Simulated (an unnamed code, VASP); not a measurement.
# Cross-check of W2S2N (W2NS2 MXene monolayer) between VASP and the unnamed code

Wanted: the spread between two codes on one cell, functional and k mesh. The cell is taken from a series of runs on this material, whose earlier steps may have relaxed, scaled, displaced or heated it; both programs get it as it stands.

Main program and level: unnamed code; plane waves, with VASP 6.6.1 beside it; PBE with D3(BJ).

## (1) Set-up

The cell holds 5 atoms: 2 S, 2 W and 1 N. Its edges and angles: a = 2.995 Å, b = 2.995 Å, c = 24.130 Å, α = 90.0°, β = 90.0°, γ = 120.0°. Vacuum lies along c.

## (2) VASP: single point, PBE with D3(BJ)

A single point takes one fixed geometry, so differences don't come from the geometry; what else differs is listed under the comparison.

Lines of VASP's logs that name or quote its potential files are left out.

INCAR reads:

```
SYSTEM = W2S2N
PREC = Accurate
ENCUT = 520
EDIFF = 1E-06
NELM = 120
ISMEAR = -1
SIGMA = 0.02585
LREAL = .FALSE.
ALGO = Normal
GGA = PE
IVDW = 12
NBANDS = 20
LASPH = .TRUE.
LORBIT = 11
LWAVE = .FALSE.
LCHARG = .FALSE.
ISIF = 2
LDIPOL = .TRUE.
IDIPOL = 3
DIPOL = 0.5 0.5 0.5
LVHAR = .TRUE.
GGA_COMPAT = .FALSE.
NELMDL = -8
KPAR = 2
```

POSCAR reads:

```
W2S2N
1.0
    2.9950335978      0.0000000000      0.0000000000
   -1.4975167989      2.5937751808      0.0000000000
    0.0000000000      0.0000000000     24.1301214189
S W N
2 2 1
Direct
    0.3333333333      0.6666666667      0.3729778166
    0.6666666667      0.3333333333      0.6270221834
    0.6666666667      0.3333333333      0.4415966061
    0.3333333333      0.6666666667      0.5584033939
    0.0000000000      0.0000000000      0.5000000000
```

KPOINTS reads:

```
Automatic mesh
0
Gamma
18 18 1
0 0 0
```

The projector-augmented-wave data sets are S, W and N (PBE family, release 64).

The run is started by

```
> mpirun -np 2 vasp_std
```

Numbers of over 12 decimals in the logs are rounded to 6 here.

The program printed:

```text
[banner, memory and clock lines left out]
running    2 mpi-ranks, on    1 nodes
 distrk:  each k-point on    1 cores,    2 groups
 distr:  one band on    1 cores,    1 groups

 POSCAR found type information on POSCAR S W N
 POSCAR found :  3 types and       5 ions
 LDA part: xc-table for (Slater+PW92), standard interpolation
 POSCAR, INCAR and KPOINTS ok, starting setup
 FFT: planning ... GRIDC
 FFT: planning ... GRID_SOFT
 FFT: planning ... GRID
 WAVECAR not read
 entering main loop
       N       E                     dE             d eps       ncg     rms          rms(c)
DAV:   1     0.219076918935E+03    0.21908E+03   -0.11293E+04  1480   0.114E+03
DAV:   2    -0.215676610635E+02   -0.24064E+03   -0.23409E+03  2224   0.261E+02
DAV:   3    -0.470827301861E+02   -0.25515E+02   -0.24948E+02  1808   0.931E+01
DAV:   4    -0.480954264653E+02   -0.10127E+01   -0.98897E+00  2360   0.196E+01
DAV:   5    -0.481196809345E+02   -0.24254E-01   -0.24096E-01  2052   0.269E+00
DAV:   6    -0.481208090099E+02   -0.11281E-02   -0.11266E-02  2336   0.537E-01
DAV:   7    -0.481208648368E+02   -0.55827E-04   -0.55779E-04  2060   0.961E-02
DAV:   8    -0.481208695565E+02   -0.47197E-05   -0.47173E-05  2176   0.227E-02    0.405E+01
DAV:   9    -0.442059576793E+02    0.39149E+01   -0.24943E+01  2116   0.292E+01    0.173E+01
DAV:  10    -0.439714778744E+02    0.23448E+00   -0.61253E+00  2064   0.162E+01    0.108E+01
DAV:  11    -0.436704950461E+02    0.30098E+00   -0.11605E+00  2180   0.736E+00    0.102E+00
DAV:  12    -0.436579255241E+02    0.12570E-01   -0.15489E-01  2248   0.257E+00    0.303E-01
DAV:  13    -0.436568097078E+02    0.11158E-02   -0.14483E-02  1852   0.883E-01    0.240E-01
DAV:  14    -0.436563302346E+02    0.47947E-03   -0.32656E-03  2208   0.317E-01    0.113E-01
[...]
DAV:  21    -0.436563053351E+02   -0.27034E-04   -0.13468E-06  1292   0.533E-03    0.373E-03
DAV:  22    -0.436563195475E+02   -0.14212E-04   -0.53792E-07  1044   0.396E-03    0.113E-03
DAV:  23    -0.436563268496E+02   -0.73021E-05   -0.48827E-07  1136   0.323E-03    0.219E-03
DAV:  24    -0.436563279728E+02   -0.11232E-05   -0.69058E-08   996   0.133E-03    0.153E-03
DAV:  25    -0.436563293251E+02   -0.13523E-05   -0.10947E-07  1008   0.144E-03    0.669E-04
DAV:  26    -0.436563303387E+02   -0.10136E-05   -0.34808E-08   920   0.107E-03    0.664E-04
DAV:  27    -0.436563314667E+02   -0.11280E-05   -0.28008E-08   940   0.605E-04    0.337E-04
DAV:  28    -0.436563321527E+02   -0.68606E-06   -0.29303E-08   932   0.648E-04
   1 F= -.45515204E+02 E0= -.45511721E+02  d E =-.696648E-02
```

Parts of OUTCAR (step 2):

```text
ion  position               nearest neighbor table
   1  0.333  0.667  0.373-   3 2.39   3 2.39   3 2.39
   2  0.667  0.333  0.627-   4 2.39   4 2.39   4 2.39
   3  0.667  0.333  0.442-   5 2.23   5 2.23   5 2.23   1 2.39   1 2.39   1 2.39   4 3.31   4 3.31
                             4 3.31
   4  0.333  0.667  0.558-   5 2.23   5 2.23   5 2.23   2 2.39   2 2.39   2 2.39   3 3.31   3 3.31
                             3 3.31
   5  0.000  0.000  0.500-   3 2.23   4 2.23   4 2.23   3 2.23   3 2.23   4 2.23

  LATTYP: Found a hexagonal cell.
 ALAT       =     2.9950335978
 C/A-ratio  =     8.0567114294

 Subroutine GETGRP returns: Found 12 space group operations
 (whereof 12 operations were pure point group operations)

The static configuration has the point symmetry D_3d.

 Found     37 irreducible k-points:

   k-points           NKPTS =     37   k-points in BZ     NKDIM =     37   number of bands    NBANDS=     20

   dimension x,y,z NGX =    24 NGY =   24 NGZ =  180
   dimension x,y,z NGXF=    48 NGYF=   48 NGZF=  360

   ENCUT  =  520.0 eV  38.22 Ry    6.18 a.u.   5.57  5.57 44.87*2*pi/ulx,y,z

   NELECT =      29.0000    total number of electrons

 k-points in reciprocal lattice and weights: Automatic mesh
   0.00000000  0.00000000  0.00000000       0.003
   0.05555556  0.00000000  0.00000000       0.019
   0.11111111  0.00000000  0.00000000       0.019
   0.16666667  0.00000000  0.00000000       0.019
   0.22222222 -0.00000000  0.00000000       0.019
   0.27777778  0.00000000  0.00000000       0.019
   0.33333333 -0.00000000  0.00000000       0.019
   0.38888889  0.00000000  0.00000000       0.019
   0.44444444 -0.00000000  0.00000000       0.019
[...]
0.33333333  0.27777778  0.00000000       0.037
   0.33333333  0.33333333  0.00000000       0.006

 dipolmoment           0.000000      0.000000     -0.000000 electrons x Angstroem

 average (electrostatic) potential at core
       1 -92.3390       2 -92.3390       3 -46.6955       4 -46.6955       5 -70.2550

 E-fermi :  -0.1391

 k-point     1 :       0.0000    0.0000    0.0000
  band No.  band energies     occupation
    ...
     12      -0.8033      2.00000
     13      -0.8033      2.00000
     14      -0.7507      2.00000
     15      -0.7507      2.00000
     16      -0.6167      2.00000
     17       0.0477      0.00145
     18       0.0477      0.00145
     19       2.6121      0.00000
     20       2.6121      0.00000

 k-point     2 :       0.0556    0.0000    0.0000
  band No.  band energies     occupation
    ...
     12      -1.4503      2.00000
     13      -1.3243      2.00000
     14      -0.5315      2.00000
     15      -0.3240      1.99844
     16      -0.1917      1.76886
     17      -0.0795      0.18152
     18      -0.0018      0.00982
     19       2.4695      0.00000
     20       2.6321      0.00000

 k-point     3 :       0.1111    0.0000    0.0000
  band No.  band energies     occupation
    ...
     12      -2.0159      2.00000
     13      -1.7639      2.00000
     14      -0.7126      2.00000
     15      -0.3516      1.99946
     16      -0.1380      0.97950
     17       0.2737      0.00000
     18       0.4108      0.00000
     19       2.2308      0.00000
     20       2.6704      0.00000

 Edisp (eV)   -1.85887

  Total      -0.42721    -0.42721    -0.32816     0.00000     0.00000    -0.00000
  in kB      -3.65139    -3.65139    -2.80480     0.00000     0.00000    -0.00000
  external pressure =       -3.37 kB  Pullay stress =        0.00 kB

  energy-cutoff  :      520.00
  volume of cell :      187.45
      direct lattice vectors                 reciprocal lattice vectors
     2.995033598  0.000000000  0.000000000     0.333886071  0.192769213  0.000000000
    -1.497516799  2.593775181  0.000000000     0.000000000  0.385538426  0.000000000
     0.000000000  0.000000000 24.130121419     0.000000000  0.000000000  0.041441980

 POSITION                                       TOTAL-FORCE (eV/Angst)
 -----------------------------------------------------------------------------------
     -0.00000      1.72918      9.00000        -0.000000      0.000000      0.058902
      1.49752      0.86459     15.13012         0.000000      0.000000     -0.058902
      1.49752      0.86459     10.65578        -0.000000     -0.000000     -0.031269
     -0.00000      1.72918     13.47434        -0.000000      0.000000      0.031269
      0.00000      0.00000     12.06506        -0.000000      0.000000      0.000000
 -----------------------------------------------------------------------------------
    total drift:                               -0.000000     -0.000000     -0.000000

  FREE ENERGIE OF THE ION-ELECTRON SYSTEM (eV)
  ---------------------------------------------------
  free  energy   TOTEN  =       -45.5152044015 eV

  energy  without entropy=      -45.5082379255  energy(sigma->0) =      -45.51172116

 vacuum level on the upper side and lower side of the slab         4.850         4.850

 total charge
# of ion       s       p       d       tot
------------------------------------------
    1        1.368   2.351   0.000   3.718
    2        1.368   2.351   0.000   3.718
    3        0.550   0.678   4.271   5.498
    4        0.550   0.678   4.271   5.498
    5        1.231   2.472   0.000   3.703
--------------------------------------------------
tot          5.065   8.529   8.542  22.136

[... 3 further parts left out ...]
```

This run has no spin polarisation, so a moment on W, if there is one, isn't seen. Its electron count is odd, so without a moment it is a metal by construction.

## (3) the unnamed code: single point, PBE with D3(BJ)

The unnamed code runs on its default PAW (the set named soft_2) files.

The same cell, functional, mesh and smearing now go to the unnamed code, which takes its cutoff from its data sets.

input.yaml reads:

```yaml
crystal:
  lattice:
    - [2.9950335978, 0.0, 0.0]
    - [-1.4975167989, 2.5937751808, 0.0]
    - [0.0, 0.0, 24.1301214189]
  atoms:
    - { symbol: S, position: [0.3333333333, 0.6666666667, 0.3729778166] }
    - { symbol: W, position: [0.6666666667, 0.3333333333, 0.4415966061] }
    - { symbol: "N", position: [0.0, 0.0, 0.5] }
    - { symbol: W, position: [0.3333333333, 0.6666666667, 0.5584033939] }
    - { symbol: S, position: [0.6666666667, 0.3333333333, 0.6270221834] }
kpoints:
  mp_grid: { grid: [18, 18, 1] }
  band_path:
    path: [[0, 0, 0], [0.5, 0, 0], [0.33333333, 0.33333333, 0], [0, 0, 0]]
    npoints: 16
hamiltonian:
  xc: pbe
  dispersion: d3bj
scf:
  occupations: { method: fermi_dirac, width: 0.02585 }
  convergence: { dr2_threshold: 1.0e-10 }
efield:
  axis: 3
  dipole_correction: true
  ramp_position: 0.97
  ramp_width: 0.06
  amplitude: 0
output:
  dos: { projected: true, e_range: [-6, 5] }
  write_potential: true
  write_density: true
  volumetric_format: npy
  elf: true
```

The run is started by

```
> dft run input.yaml --threads 2 --pin off --max-ram 3072MiB --backend cpu --events-out ev --progress --plain --runs-dir out
```

The program printed:

```text
Engine: dft, x86_64-unknown-linux-gnu
Pseudopotentials: kind: paw
Pseudopotential: S, paw, valence charge 6, recommended cutoff 420 eV (normal), S.paw
Pseudopotential: W, paw, valence charge 14, recommended cutoff 420 eV (normal), W.paw
Pseudopotential: N, paw, valence charge 5, recommended cutoff 420 eV (normal), N.paw
Functional definition: PBE
  parameter kappa = 0.804
  parameter beta = 0.066725
  exchange = pbe_x(kappa = kappa, mu = beta*pi^2/3)
  correlation = pbe_c(beta = beta)
Crystal: 5 atoms, lattice volume = 187.453 Å³
Basis set: ecut = 420 eV, 3549 PW (Γ)
Bands: 28, of which v1, the nominal top of the filled ones, is band 23 counted from 1 (22 counted from 0)
Symmetry: 6 space group operations
k-points: 37 of 324 (time reversal used)
Non-local potential: S, projectors of the file, l = 0: 2, l = 1: 2, l = 2: 2
Non-local potential: W, projectors of the file, l = 0: 3, l = 1: 2, l = 2: 2, l = 3: 1
Non-local potential: N, projectors of the file, l = 0: 2, l = 1: 2, l = 2: 1
PAW form: soft (Blöchl's): semilocal exchange-correlation on the pseudo side does not see the compensation charge
PAW one-centre angular grid: S, 110 points (default); XC on 64 Gauss nodes
PAW one-centre angular grid: W, 590 points (default); XC on 64 Gauss nodes
PAW one-centre angular grid: N, 110 points (default); XC on 64 Gauss nodes
Initial density: superposition of atomic densities (neutral atoms: chi_scale 0, normalization atom), corrected by the library's trained network
Initial wavefunctions: pseudopotential atomic-orbital guess
Functional: x = pbe(κ = 0.804, μ = 0.219515), c = pbe(β = 0.066725)
SCF iter   1: F=—  HF=-22960.670739 eV  |F-HF|=—  |Δ(HF+E_count)|=         —  Δρ=4.58e-3  dr2=1.39e-1  ethr=1.77e-3  p=0.000 e·Å  D=2.82e-13 V/Å  ΔV_dip=-0.00 eV  dr2_dipole=1.02e-7  V_vac-E_F(+/−)=5.04/5.04 eV  ⟨swp⟩=9.8  Hψ=6325  notcnv=0
efield: sawtooth ramp at fractional position 0.9700 (set: `efield.ramp_position`, or a place that a band, a saddle search or an elastic batch's reference lends), width 0.0600; the density the first Hamiltonian is built on has a dipole p = 0.000 e·Å; the dipole correction subtracts the counter field D = 2.82e-13 V/Å, which shifts the + side's vacuum level by -0.00 eV against the − side's; the planar-averaged density in the ramp window peaks in size at 1.8e-5 e/Å³
preconditioner: auto → LDOS  [metal: Δε(μ)=0.037 eV  Ē_g=8.559 eV  σ=0.026 eV  W_gap=0.34  n_scr=16 (ndim 8)  ℏωp=14.6 eV  f_vac=0.602  D(μ)=2.77/eV (n_scr^D=12)  β→1.0]
SCF iter   2: F=—  HF=-22960.658325 eV  |F-HF|=—  |Δ(HF+E_count)|=   1.24e-2  Δρ=2.22e-3  dr2=2.05e-2  ethr=3.08e-4  p=-0.000 e·Å  D=-1.83e-5 V/Å  ΔV_dip=0.00 eV  dr2_dipole=1.62e-7  V_vac-E_F(+/−)=5.08/5.08 eV  ⟨swp⟩=3.8  Hψ=2362  notcnv=0  defer=27
SCF iter   3: F=—  HF=-22960.655212 eV  |F-HF|=—  |Δ(HF+E_count)|=   3.11e-3  Δρ=5.17e-4  dr2=2.37e-3  ethr=4.55e-5  p=-0.000 e·Å  D=-4.38e-6 V/Å  ΔV_dip=0.00 eV  dr2_dipole=1.63e-8  V_vac-E_F(+/−)=5.00/5.00 eV  ⟨swp⟩=3.0  Hψ=2140  notcnv=0  defer=27
SCF iter   4: F=—  HF=-22960.654926 eV  |F-HF|=—  |Δ(HF+E_count)|=   2.85e-4  Δρ=1.25e-4  dr2=4.18e-5  ethr=5.27e-6  p=-0.000 e·Å  D=-2.41e-6 V/Å  ΔV_dip=0.00 eV  dr2_dipole=3.62e-9  V_vac-E_F(+/−)=5.02/5.02 eV  ⟨swp⟩=2.8  Hψ=1649  notcnv=0  defer=27
SCF iter   5: F=—  HF=-22960.654942 eV  |F-HF|=—  |Δ(HF+E_count)|=   1.55e-5  Δρ=5.06e-5  dr2=4.71e-6  ethr=9.29e-8  p=-0.000 e·Å  D=-6.15e-8 V/Å  ΔV_dip=0.00 eV  dr2_dipole=4.50e-10  V_vac-E_F(+/−)=5.02/5.02 eV  ⟨swp⟩=2.4  Hψ=1889  notcnv=0  defer=27
SCF iter   6: F=—  HF=-22960.654940 eV  |F-HF|=—  |Δ(HF+E_count)|=   1.91e-6  Δρ=1.54e-5  dr2=3.22e-7  ethr=1.05e-8  p=-0.000 e·Å  D=-2.40e-7 V/Å  ΔV_dip=0.00 eV  dr2_dipole=1.52e-10  V_vac-E_F(+/−)=5.02/5.02 eV  ⟨swp⟩=3.2  Hψ=2150  notcnv=0  defer=27
SCF iter   7: F=—  HF=-22960.655111 eV  |F-HF|=—  |Δ(HF+E_count)|=   1.71e-4  Δρ=3.73e-6  dr2=2.22e-8  ethr=7.15e-10  p=0.000 e·Å  D=2.03e-8 V/Å  ΔV_dip=-0.00 eV  dr2_dipole=4.80e-12  V_vac-E_F(+/−)=5.02/5.02 eV  ⟨swp⟩=3.1  Hψ=2167  notcnv=0  defer=27
SCF iter   8: F=—  HF=-22960.655111 eV  |F-HF|=—  |Δ(HF+E_count)|=   2.16e-8  Δρ=9.66e-7  dr2=2.38e-9  ethr=4.92e-11  p=-0.000 e·Å  D=-1.17e-9 V/Å  ΔV_dip=0.00 eV  dr2_dipole=1.55e-13  V_vac-E_F(+/−)=5.02/5.02 eV  ⟨swp⟩=2.3  Hψ=1638  notcnv=0  defer=27
SCF iter   9: F=-22960.655111 eV  HF=-22960.655111 eV  |F-HF|=1.02e-10  |Δ(HF+E_count)|=  6.11e-10  Δρ=1.86e-7  dr2=7.07e-11  ethr=1.00e-12  p=0.000 e·Å  D=3.95e-8 V/Å  ΔV_dip=-0.00 eV  dr2_dipole=1.38e-12  V_vac-E_F(+/−)=5.02/5.02 eV  ⟨swp⟩=7.1  Hψ=4700  notcnv=0
SCF 1 converged in 9 iterations: F = -22960.655111 eV  dr2 = 7.07e-11
  greatest PAW one-centre occupation: 1.000 electrons in one spin orbital (limit 2), on the W atom at site 3 (counted from 0), in its partial waves of l = 0
NSCF: frozen V_eff on 49 k-points
efield: sawtooth ramp at fractional position 0.9700 (kept from the solve that this one continues, or follows in the run), width 0.0600; the density the first Hamiltonian is built on has a dipole p = 0.000 e·Å; the dipole correction subtracts the counter field D = 3.95e-8 V/Å, which shifts the + side's vacuum level by -0.00 eV against the − side's; the planar-averaged density in the ramp window peaks in size at 1.2e-6 e/Å³
WARN: The output density's exchange-correlation potential varies sharply where the density is thin. Do not read a vacuum level from v_tot or v_xc, or from such a field of the output density. On a cell that repeats whose density bears no net charge and no dipole along the vacuum's axis use v_es (v_loc + v_h of the components); under efield.dipole_correction with no amplitude use v_es + v_field, which holds any externa [...]
SCF converged after 9 iterations
Free energy (F): -22960.655111 eV
Harris-Foulkes:  -22960.655111 eV  (|F-HF|=1.02e-10)
Internal energy: -22960.648208 eV  (E = F + TS)
E sigma→0 (E₀):  -22960.651659 eV
Entropy (-TS):   -0.006903 eV (-1.381 meV/atom)
Fermi energy:    2.727330 eV
Dipole field:    D = -0.000002 V/Å  (p = -0.000002 e·Å, saw-weighted, corrected)
Work function:   Φ+ = 5.0212 eV   Φ− = 5.0211 eV
Levels:          The Fermi level and band energies are counted from a zero that moves with the ramp; work functions are not
--- Per-component energies (eV) ---
  E_band       = -831.486673
  E_kinetic    = 1251.729454
  E_local      = -50132.786919  (includes V_loc(G=0)·N_el)
  E_nonlocal   = 104.166569
  E_hartree    = 24478.148884
  E_xc         = -790.009402
  E_vxc        = -731.449589  (∫ρ·V_xc dr)
  E_paw        = -18453.034990  (= ΣΔE_a)
  E_vpaw       = -279.442957  (= ΣTr[D̂ρ^β])
  E_aug_tail   = -0.000056  (compensation charges beyond the density's cutoff)
  E_efield     = 0.000000  (sawtooth field / dipole correction)
  E_vefield    = 0.000000  (∫n·V_field dr)
  E_ewald      = 20582.997345
  E_disp       = -1.859092  (pairwise vdW)
  E_smearing   = -0.006903  (= −TS)
  E_closure    = 0.000000  (closes the sum)
  Σ components = -22960.655111   (vs F -22960.655111, Δ=0.00e0)
--- Band table (eV; the first three rows and the last of 37) ---
  k-point 0: bands = [... 19 lower, 2.0773, 2.0773, 2.0860, 2.0860, 2.2444, 2.9286, 2.9286, 5.4876, ... 1 higher]
  k-point 1: bands = [... 19 lower, 1.4045, 1.5357, 2.3320, 2.5283, 2.6627, 2.8030, 2.8833, 5.3451, ... 1 higher]
  k-point 2: bands = [... 19 lower, 0.8499, 1.0970, 2.1523, 2.5127, 2.7379, 3.1371, 3.2781, 5.1067, ... 1 higher]
  k-point 36: bands = [... 19 lower, -1.4667, 2.5773, 3.0657, 3.0657, 3.6912, 4.4591, 4.4591, 5.4665, ... 1 higher]
```

Elapsed: 21 s, on 2 threads of Intel Xeon at 2.70GHz, shared host; peak memory 0.56 GiB.

## (4) Comparison

Known differences besides the potentials themselves: the data sets hold 45 valence electrons in the unnamed code (on its default PAW (the set named soft_2) files) and 29 in VASP; the cutoff is 420 eV in the unnamed code and 520 eV in VASP. Total energies have different zeros and are not compared.

Both answers:

| quantity | unnamed code | VASP | difference |
| --- | --- | --- | --- |
| work function, lower of the two faces (eV) | 5.02 | 4.99 | +0.03 |
| work function, higher of the two faces (eV) | 5.02 | 4.99 | +0.03 |

Where the cell holds vacuum, a pressure given here is an average over it and none of the material.

## (5) Outcome

```
difference in work function, higher of the two faces (single point, PBE with D3(BJ)) : 0.032 eV
```

The difference in work function, higher of the two faces is 0.032 eV (single point, PBE with D3(BJ)). The data sets hold unlike numbers of valence electrons (45 in the unnamed code and 29 in VASP), so part of the differences may come from the potentials. Such differences can come from data sets, numerical settings and the points named under the comparisons, not from the functional's error against experiment.

[Lines on the potential files, build, host, timing and source positions are cut from VASP's logs without a mark.]

[Logs are printed without paths, hosts, clocks, repeated set-up lines and the standing remarks that a program may print on its own settings, such as how far it seeks lower states.]

[Hosts, paths, dates, database ids (printed as entryN), source tags and the programs' standing remarks are cut or masked in the printed files.]

[VASP runs that did not converge can be left out without a line of their own.]
